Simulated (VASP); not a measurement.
## A VASP 6.6.1 single-point calculation on LaSb

INCAR

```
LWAVE = .FALSE.
IBRION = -1
LREAL = .FALSE.
NBANDS = 15
NSW = 0
ISIF = 2
LASPH = .TRUE.
ISMEAR = -1
PREC = Accurate
LCHARG = .FALSE.
GGA = PE
EDIFF = 0.001
NELM = 120
ENCUT = 520
SIGMA = 0.02
```

KPOINTS

```
KPOINTS created by Atomic Simulation Environment
0
Gamma
6 6 6
0 0 0
```

POSCAR

```
La Sb
 1.0000000000000000
     0.0000000000000000    3.6369724309000002    3.6369724309000002
     3.7508096679000000    0.0000000000000000    3.6369724309000002
     3.7508096679000000    3.6369724309000002    0.0000000000000000
 La  Sb
   1   1
Cartesian
  0.0000000000000000  0.0000000000000000  0.0000000000000000
  1.8754048339500000  1.8184862154500001  1.8184862154500001
```

The recommended PBE PAW datasets give the neutral cell 16 valence electrons.

Command

```
mpirun -np 1 vasp_std
```

OSZICAR

```
N       E                     dE             d eps       ncg     rms          rms(c)
DAV:   1     0.138625231123E+03    0.13863E+03   -0.52350E+03   900   0.110E+03
DAV:   2     0.644586083753E+01   -0.13218E+03   -0.12296E+03  1201   0.171E+02
DAV:   3    -0.997322503941E+01   -0.16419E+02   -0.16120E+02  1322   0.103E+02
DAV:   4    -0.108409189119E+02   -0.86769E+00   -0.86599E+00  1617   0.194E+01
DAV:   5    -0.108619030632E+02   -0.20984E-01   -0.20964E-01  1245   0.305E+00    0.359E+00
DAV:   6    -0.105098792922E+02    0.35202E+00   -0.82605E-01  1269   0.356E+00    0.232E+00
DAV:   7    -0.104680517976E+02    0.41827E-01   -0.39741E-01  1396   0.293E+00    0.100E+00
DAV:   8    -0.104811232302E+02   -0.13071E-01   -0.61297E-02  1713   0.221E+00    0.271E-01
DAV:   9    -0.104824029179E+02   -0.12797E-02   -0.10251E-02  1740   0.104E+00    0.112E-01
DAV:  10    -0.104821877637E+02    0.21515E-03   -0.83405E-04   786   0.251E-01
   1 F= -.10482188E+02 E0= -.10482188E+02  d E =-.263419E-12
```

From OUTCAR

```
k-points           NKPTS =     30   k-points in BZ     NKDIM =     30   number of bands    NBANDS=     15

   NELECT =      16.0000    total number of electrons

   dimension x,y,z NGX =    40 NGY =   40 NGZ =   40
   dimension x,y,z NGXF=    80 NGYF=   80 NGZF=   80

  energy-cutoff  :      520.00
  volume of cell :       99.23
      direct lattice vectors                 reciprocal lattice vectors
     0.000000000  3.636972431  3.636972431    -0.133304551  0.137476984  0.137476984
     3.750809668  0.000000000  3.636972431     0.133304551 -0.137476984  0.137476984
     3.750809668  3.636972431  0.000000000     0.133304551  0.137476984 -0.137476984

 k-points in reciprocal lattice and weights: KPOINTS created by Atomic Simulation Env
   0.00000000  0.00000000  0.00000000       0.005
   0.16666667  0.00000000  0.00000000       0.037
   0.33333333  0.00000000  0.00000000       0.037
   0.50000000  0.00000000  0.00000000       0.019
   0.16666667  0.16666667  0.00000000       0.019
   0.33333333  0.16666667  0.00000000       0.074
   0.50000000  0.16666667  0.00000000       0.074
  -0.33333333  0.16666667 -0.00000000       0.074
   ...

 E-fermi :   3.6423

 k-point     1 :       0.0000    0.0000    0.0000
  band No.  band energies     occupation
      1     -29.5352      2.00000
      2     -13.1855      2.00000
      3     -13.1855      2.00000
      4     -13.1787      2.00000
      5      -4.6094      2.00000
      6       2.2192      2.00000
      7       2.2593      2.00000
      8       2.2593      2.00000
      9       4.6813      0.00000
     10       5.1962      0.00000
     11       5.2036      0.00000
     12       5.2036      0.00000
     13       5.2669      0.00000
     14       5.2710      0.00000
     15       5.2710      0.00000

 k-point     2 :       0.1667    0.0000    0.0000
  band No.  band energies     occupation
      1     -29.5343      2.00000
      2     -13.2100      2.00000
      3     -13.1885      2.00000
      4     -13.1841      2.00000
      5      -4.5077      2.00000
      6       2.0399      2.00000
      7       2.3109      2.00000
      8       2.3469      2.00000
      9       4.9094      0.00000
     10       5.1594      0.00000
     11       5.1847      0.00000
     12       5.1919      0.00000
     13       5.2523      0.00000
     14       5.2557      0.00000
     15       5.2708      0.00000

 k-point     3 :       0.3333    0.0000    0.0000
  band No.  band energies     occupation
      1     -29.5324      2.00000
      2     -13.2612      2.00000
      3     -13.1944      2.00000
      4     -13.1917      2.00000
      5      -4.3066      2.00000
      6       1.8926      2.00000
      7       2.4438      2.00000
      8       2.5089      2.00000
      9       5.0457      0.00000
     10       5.1184      0.00000
     11       5.1409      0.00000
     12       5.1683      0.00000
     13       5.2519      0.00000
     14       5.2527      0.00000
     15       5.2725      0.00000

 ...

  Total       -0.5097665     -0.4353877     -0.4353877     -0.0000000      0.0000000      0.0000000
  in kB       -8.2308910     -7.0299408     -7.0299408     -0.0000000      0.0000000      0.0000000
  external PRESSURE =      -7.4302575 kB  Pullay stress =       0.0000000 kB

 POSITION                                       TOTAL-FORCE (eV/Angst)
 -----------------------------------------------------------------------------------
      0.00000      0.00000      0.00000         0.000000      0.000000      0.000000
      1.87540      1.81849      1.81849         0.000000     -0.000000     -0.000000
 -----------------------------------------------------------------------------------
    total drift:                                0.000000      0.000000      0.000000

  FREE ENERGIE OF THE ION-ELECTRON SYSTEM (eV)
  ---------------------------------------------------
  free  energy   TOTEN  =       -10.4821877637 eV

  energy  without entropy=      -10.4821877637  energy(sigma->0) =      -10.48218776
```

It converged. Results: gap between bands v and c on the k mesh 1.28 eV; least direct gap on the k mesh 1.28 eV; pressure -0.7 GPa. Band v is the last that the valence electrons fill when counted band by band, and c is the next.

On sound settings PBE gives a gap of 1.29 eV on its mesh and a pressure of -0.9 GPa for the intended cell.

The run took about 42 s on one core of a shared host (Intel Xeon Platinum 8488C) and held 0.26 GiB at most.
